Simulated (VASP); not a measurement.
# Be3Se2S (P3m1) in VASP: notebook, part 2 of 2

VASP 6.6.1. The steps go on from the part before.

**3. Relaxation of cell and atoms, PBE**

This run uses another cell than the first one, of 17.91 Å³/atom, 1.058 times its volume.

INCAR reads:

```
SYSTEM = Be3Se2S
  ALGO = Fast
  EDIFF = 1E-4
  EDIFFG = -0.08
  ENCUT = 520
  GGA = PE
  IBRION = 2
  ISIF = 3
  ISMEAR = 0
  LASPH = .TRUE.
  LCHARG = .FALSE.
  LREAL = .FALSE.
  LWAVE = .FALSE.
  NELM = 60
  NSW = 24
  PREC = Normal
  SIGMA = 0.15
```

KPOINTS reads:

```
k-points
0
G
  3 3 3
  0 0 0
```

POSCAR reads:

```
Be3Se2S
1.0
    5.3277420000      0.0000000000      0.0000000000
   -2.6638710000      4.6139599100      0.0000000000
    0.0000000000      0.0000000000      4.3709511400
Be Se S
3 2 1
Direct
    0.5000000000      0.0000000000      0.0000000000
    0.0000000000      0.5000000000      0.0000000000
    0.5000000000      0.5000000000      0.0000000000
    0.6666666700      0.3333333300      0.2930000100
    0.3333333300      0.6666666700      0.7069999900
    0.0000000000      0.0000000000      0.5000000000
```

Potentials or basis: VASP PAW PBE potentials, release 64 (Be, Se, S).

Started as:

```bash
$ cat potpaw_PBE.64/Be/POTCAR potpaw_PBE.64/Se/POTCAR potpaw_PBE.64/S/POTCAR > POTCAR
$ mpirun -np 1 vasp_std > vasp.out
```

OUTCAR:

```text
SYSTEM = Be3Se2S
   EDIFF = 1E-4
   EDIFFG = -0.08
   ENCUT = 520
   GGA = PE
   IBRION = 2
   ISIF = 3
   ISMEAR = 0
   LASPH = .TRUE.
   LREAL = .FALSE.
   NELM = 60
   NSW = 24
   PREC = Normal

 ion  position               nearest neighbor table
   1  0.500  0.000  0.000-   4 2.00   5 2.00
   2  0.000  0.500  0.000-   4 2.00   5 2.00
   3  0.500  0.500  0.000-   4 2.00   5 2.00
   4  0.667  0.333  0.293-   1 2.00   2 2.00   3 2.00
   5  0.333  0.667  0.707-   1 2.00   2 2.00   3 2.00
   6  0.000  0.000  0.500-

  LATTYP: Found a hexagonal cell.
 ALAT       =     5.3277420000
 C/A-ratio  =     0.8204134397

  Lattice vectors:

 A1 = (   5.3277420000,   0.0000000000,   0.0000000000)
 A2 = (  -2.6638710000,   4.6139599100,   0.0000000000)
 A3 = (   0.0000000000,   0.0000000000,   4.3709511400)

Analysis of symmetry for initial positions (statically):
=====================================================================
 Subroutine PRICEL returns:
 Original cell was already a primitive cell.

 Routine SETGRP: Setting up the symmetry group for a
 hexagonal supercell.

 Subroutine GETGRP returns: Found 12 space group operations
[... 161 lines left out ...]

  FORCE on cell =-STRESS in cart. coord.  units (eV):
  Direction    XX          YY          ZZ          XY          YZ          ZX
  --------------------------------------------------------------------------------------
  -------------------------------------------------------------------------------------
  Total        8.5009353      8.5009352      2.3980855      0.0000000      0.0000000      0.0000000
  in kB      126.7606149    126.7606145     35.7587475      0.0000000      0.0000000      0.0000000
  external PRESSURE =      96.4266590 kB  Pullay stress =       0.0000000 kB
[... 101 lines left out ...]
  FREE ENERGIE OF THE ION-ELECTRON SYSTEM (eV)
  ---------------------------------------------------
  free  energy   TOTEN  =       -20.3839499580 eV

  energy  without entropy=      -20.3687166762  energy(sigma->0) =      -20.37633332

[... ionic steps 4 to 7 ...]

--------------------------------------- Ionic step        8  -------------------------------------------

 number of electron      24.0000015 magnetization

------------------------ aborting loop because EDIFF is reached ----------------------------------------
[... 75 lines left out ...]
--------------------------------------- Ionic step       10  -------------------------------------------

 number of electron      24.0000011 magnetization

 Free energy of the ion-electron system (eV)
  ---------------------------------------------------
  ext. energy  EPLUGINS =         0.00000000
  ---------------------------------------------------
  free energy    TOTEN  =       -20.74807594 eV

  energy without entropy =      -20.74407086  energy(sigma->0) =      -20.74607340

 E-fermi :   3.6326     XC(G=0):  -8.9102

 val. band max:        3.4647849628   @ k =   0.3333   0.3333   0.0000
 cond. band min:       3.8538889106   @ k =   0.3333   0.0000   0.0000
 fundamental gap:      0.3891039479
 Fermi energy:         3.6325714927

 k-point     1 :       0.0000    0.0000    0.0000
  band No.  band energies     occupation
      1     -11.5347      2.00000
      2     -10.8612      2.00000
      3      -7.1760      2.00000
      4      -2.2642      2.00000
      5      -2.2642      2.00000
      6      -1.3800      2.00000
[... 155 lines left out ...]
  FREE ENERGIE OF THE ION-ELECTRON SYSTEM (eV)
  ---------------------------------------------------
  free  energy   TOTEN  =       -20.7480759371 eV

  energy  without entropy=      -20.7440708635  energy(sigma->0) =      -20.74607340

 reached required accuracy - stopping structural energy minimisation
```

It took 47 s on 1 thread of Intel Xeon Platinum 8488C (Sapphire Rapids), shared host; peak memory 0.16 GiB.

What came out:

```yaml
Free_energy: -20.7481 eV
Relaxed_volume: 19.43 Å³/atom
Relaxed_cell: a = 5.861 Å, b = 5.861 Å, c = 3.919 Å, α = 90.00°, β = 90.00°, γ = 120.00°
Space_group_after_relaxing_to_0.05_Å: P-3m1 (No. 164)
Energy_gained_by_relaxing: 145.4 meV/atom
Ionic_steps: 10
Pressure_after_relaxing: 0.3 GPa
Largest_force_after_relaxing: 0.067 eV/Å
Band_gap_on_the_k_mesh: 0.39 eV, indirect (least direct gap 0.51 eV)
```

Forces in eV/Å, atoms in the order of the input:
```
Be   0.000  0.000  0.000
Be   0.000  0.000  0.000
Be   0.000  0.000  0.000
Se   0.000  0.000  0.067
Se   0.000  0.000 -0.067
S    0.000  0.000  0.000
```

The path:
| step | energy change (eV) | largest force (eV/Å) | pressure (GPa) | volume (Å³) |
| --- | --- | --- | --- | --- |
| 1 | 0.0000 | 1.6918 | 9.64 | 107.45 |
| 2 | -0.4532 | 1.3005 | -3.19 | 125.00 |
| 3 | -0.5081 | 0.6598 | -0.54 | 120.13 |
| 4 | -0.7004 | 0.3480 | -0.66 | 121.47 |
| 5 | -0.8440 | 0.1251 | -0.89 | 123.22 |
| 6 | -0.8447 | 0.1442 | -0.84 | 123.29 |
| 7 | -0.8562 | 0.2792 | -0.07 | 120.86 |
| 8 | -0.8581 | 0.3748 | 0.60 | 119.14 |
| 9 | -0.8643 | 0.2980 | 0.52 | 118.50 |
| 10 | -0.8723 | 0.0674 | 0.35 | 116.58 |

Final structure:
```yaml
crystal:
  lattice:
    - [5.86102, 0.00000, 0.00000]
    - [-2.93051, 5.07580, 0.00000]
    - [0.00000, 0.00000, 3.91879]
  atoms:
    - { symbol: Be, position: [0.50000, 0.00000, 0.00000] }
    - { symbol: Be, position: [0.00000, 0.50000, 0.00000] }
    - { symbol: Be, position: [0.50000, 0.50000, 0.00000] }
    - { symbol: Se, position: [0.66667, 0.33333, 0.31010] }
    - { symbol: Se, position: [0.33333, 0.66667, 0.68990] }
    - { symbol: S, position: [0.00000, 0.00000, 0.50000] }
```

Levels at points of the mesh, in eV from the valence-band top:
| k point | band 8 | band 9 | band 10 | band 11 | band 12 | band 13 | band 14 | band 15 | band 16 |
| --- | --- | --- | --- | --- | --- | --- | --- | --- | --- |
| (0.00, 0.00, 0.00) | -3.70 | -3.28 | -1.02 | -1.02 | -0.97 | 0.72 | 0.84 | 2.59 | 2.59 |

Caveat: the k mesh is coarse (spacing up to 0.48 Å⁻¹), so the values aren't converged; an odd mesh through Γ misses points on the zone boundary, where band edges often lie; the relaxation stopped at a loose force limit of 0.08 eV/Å, so its end isn't a converged minimum.
